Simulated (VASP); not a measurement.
Output of a VASP run:

OSZICAR:
```
       N       E                     dE             d eps       ncg     rms          rms(c)
DAV:   1    -0.113145635792E+03   -0.11315E+03   -0.15435E-04   988   0.727E-02    0.215E-02
DAV:   2    -0.113145621074E+03    0.14718E-04   -0.11157E-04   988   0.592E-02    0.522E-03
DAV:   3    -0.113145621029E+03    0.45822E-07   -0.98257E-06   843   0.137E-02    0.317E-03
DAV:   4    -0.113145620968E+03    0.60290E-07   -0.10473E-06   428   0.498E-03
   1 F= -.11314562E+03 E0= -.11314562E+03  d E =-.143647E-21
```

### OUTCAR
```
------------------------ aborting loop because EDIFF is reached ----------------------------------------
  FORCE on cell =-STRESS in cart. coord.  units (eV):
  Direction    XX          YY          ZZ          XY          YZ          ZX
  --------------------------------------------------------------------------------------
  Total       -8.5694991     -8.5694984     -1.6372870     -0.0000000      0.0000000      0.0000000
  in kB      -44.9858081    -44.9858047     -8.5949805     -0.0000000      0.0000000      0.0000000
  external PRESSURE =     -32.8555311 kB  Pullay stress =       0.0000000 kB
  volume of cell :      305.20
      direct lattice vectors                 reciprocal lattice vectors
     3.619262318  0.000000000  0.000000000     0.276299398  0.159521538  0.000000000
    -1.809631159  3.134372993  0.000000000     0.000000000  0.319043076  0.000000000
     0.000000000  0.000000000 26.904179694     0.000000000  0.000000000  0.037168946
 POSITION                                       TOTAL-FORCE (eV/Angst)
 -----------------------------------------------------------------------------------
     -0.00000      2.08958      8.25768         0.000000     -0.000000      0.032577
      0.00000      0.00000     11.20979        -0.000000      0.000000      0.002358
      1.80963      1.04479      9.79569         0.000000     -0.000000     -0.004436
      1.80963      1.04479     14.20514         0.000000     -0.000000      0.006779
     -0.00000      2.08958     12.69904        -0.000000      0.000000     -0.006779
     -0.00000      2.08958     17.10849        -0.000000      0.000000      0.004436
      0.00000      0.00000     15.69439        -0.000000     -0.000000     -0.002358
      1.80963      1.04479     18.64649        -0.000000      0.000000     -0.032577
      0.00000      0.00000      9.05299        -0.000000      0.000000      0.020773
      1.80963      1.04479     11.95972        -0.000000      0.000000     -0.019712
     -0.00000      2.08958     14.94446         0.000000     -0.000000      0.019712
      0.00000      0.00000     17.85119        -0.000000      0.000000     -0.020773
 -----------------------------------------------------------------------------------
    total drift:                                0.000000      0.000000      0.000000
  FREE ENERGIE OF THE ION-ELECTRON SYSTEM (eV)
  ---------------------------------------------------
  free  energy   TOTEN  =      -113.1456209682 eV

  energy  without entropy=     -113.1456209682  energy(sigma->0) =     -113.14562097

 total charge

# of ion       s       p       d       tot
------------------------------------------
    1        1.569   3.438   0.000   5.007
    2        1.574   3.534   0.000   5.108
    3        1.574   3.536   0.000   5.110
    4        1.573   3.527   0.000   5.100
    5        1.573   3.527   0.000   5.100
    6        1.574   3.536   0.000   5.110
    7        1.574   3.534   0.000   5.108
    8        1.569   3.438   0.000   5.007
    9        2.161   6.029   1.273   9.463
   10        2.167   6.047   1.291   9.505
   11        2.167   6.047   1.291   9.505
   12        2.161   6.029   1.273   9.463
--------------------------------------------------
tot         21.235  52.222   5.128  78.585
```
(Selected blocks of OUTCAR.)

**POSCAR**
```
ZrO2(111) slab
1
    3.6192623179     0.0000000000     0.0000000000
   -1.8096311589     3.1343729930     0.0000000000
    0.0000000000     0.0000000000    26.9041796938
O Zr
8 4
Direct
  0.3333330000   0.6666670000   0.3069294427
  1.0000000000   0.0000000000   0.4166560170
  0.6666670000   0.3333330000   0.3640953407
  0.6666670000   0.3333330000   0.5279901161
  0.3333330000   0.6666670000   0.4720098839
  0.3333330000   0.6666670000   0.6359046593
  0.0000000000   0.0000000000   0.5833439830
  0.6666670000   0.3333330000   0.6930705573
  1.0000000000   1.0000000000   0.3364901879
  0.6666670000   0.3333330000   0.4445302666
  0.3333330000   0.6666670000   0.5554697334
  1.0000000000   0.0000000000   0.6635098121
```

**Question.** Write an INCAR and KPOINTS that could have produced this output.

**Answer.** Several could match; the one computed here: the input of the run itself, PBE GGA, plane waves, VASP's PBE PAW potentials (set 64).

File KPOINTS:
```
Automatic mesh
0
Gamma
6 6 1
0 0 0
```

**INCAR**
```
LORBIT = 11   ! lm-projected
ALGO = Normal   ! blocked Davidson
NELM = 100   ! most electronic steps
LASPH = .TRUE.   ! aspherical one-centre terms
DIPOL = 0.5 0.5 0.5
LCHARG = .FALSE.
LWAVE = .FALSE.
ENCUT = 450   ! plane-wave cut-off (eV)
LMAXMIX = 4
LDIPOL = .TRUE.
SYSTEM = ZrO2(111) slab
LREAL = .FALSE.   ! projection in real space or not
NELMIN = 4
EDIFF = 1E-6
IDIPOL = 3
GGA = PE
PREC = Normal
SIGMA = 0.05
ISMEAR = 0   ! Gaussian
LVHAR = .TRUE.
```

POTCAR, in this order: O Zr_sv (PBE.64 set). Program: vasp_std. Read from the step before: WAVECAR.

At this cut-off the stress carries a Pulay error, which pulls relaxed volumes low.

The cell is a thin slab with vacuum, built from ZrO2 (fluorite, the high-temperature cubic form, which is unstable at 0 K; the monoclinic form is the stable one): (111) face.
